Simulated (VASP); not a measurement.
A convergence study with VASP on KI (rock salt): a few settings are varied, all else stays as given below, so the limit is that of these other settings. The cell's lengths are 1 % over those of the tabulated start and one atom is moved, so it is off equilibrium.

```xyz
2
Lattice="0.0000 3.5703 3.5703 3.5703 0.0000 3.5703 3.5703 3.5703 0.0000" Properties=species:S:1:pos:R:3 pbc="T T T"
K      0.0000     0.0000     0.0000
I      3.6310     3.5703     3.5703
```

All values below come from PBE GGA, VASP's PBE PAW potentials (set 64) (plane waves; VASP). The last row used: LREAL = Auto, 600 eV cut-off, 5×5×5 Γ-centred mesh, Gaussian smearing of 0.050 eV, potentials K_sv I.

Gaps are read on the run's mesh, which can miss a band edge.

```csv
setting,E (eV/atom),pressure (GPa),gap on the mesh (eV),plane waves
"ENCUT = 300, LREAL = .FALSE., PREC = Normal",-2.7808,0.12,3.893,1082
"ENCUT = 400, LREAL = .FALSE., PREC = Normal",-2.7810,0.23,3.892,1664
"ENCUT = 500, LREAL = .FALSE., PREC = Normal",-2.7810,0.23,3.891,2334
"ENCUT = 600, LREAL = .FALSE., PREC = Normal",-2.7811,0.24,3.892,3071
"ENCUT = 500, LREAL = .FALSE., PREC = Accurate",-2.7810,0.23,3.891,2334
"ENCUT = 600, LREAL = .FALSE., PREC = Accurate",-2.7811,0.24,3.892,3071
"ENCUT = 300, LREAL = Auto, PREC = Normal",-2.7807,0.07,3.893,1082
"ENCUT = 400, LREAL = Auto, PREC = Normal",-2.7809,0.23,3.892,1664
"ENCUT = 500, LREAL = Auto, PREC = Normal",-2.7819,0.20,3.891,2334
"ENCUT = 600, LREAL = Auto, PREC = Normal",-2.7813,0.26,3.891,3071
"ENCUT = 300, LREAL = Auto, PREC = Accurate",-2.7807,0.13,3.893,1082
"ENCUT = 400, LREAL = Auto, PREC = Accurate",-2.7812,0.23,3.892,1664
"ENCUT = 500, LREAL = Auto, PREC = Accurate",-2.7816,0.22,3.891,2334
"ENCUT = 600, LREAL = Auto, PREC = Accurate",-2.7814,0.23,3.891,3071
```

With LREAL = Auto, energy and pressure scatter slightly from row to row instead of settling smoothly with the cut-off.

Left out are rungs that failed or repeat a setting and relaxations that didn't move; long series are thinned to 24 rows.

The compound is KI in the rock salt structure. The cell was not relaxed at this level, it is distorted from the ideal structure.
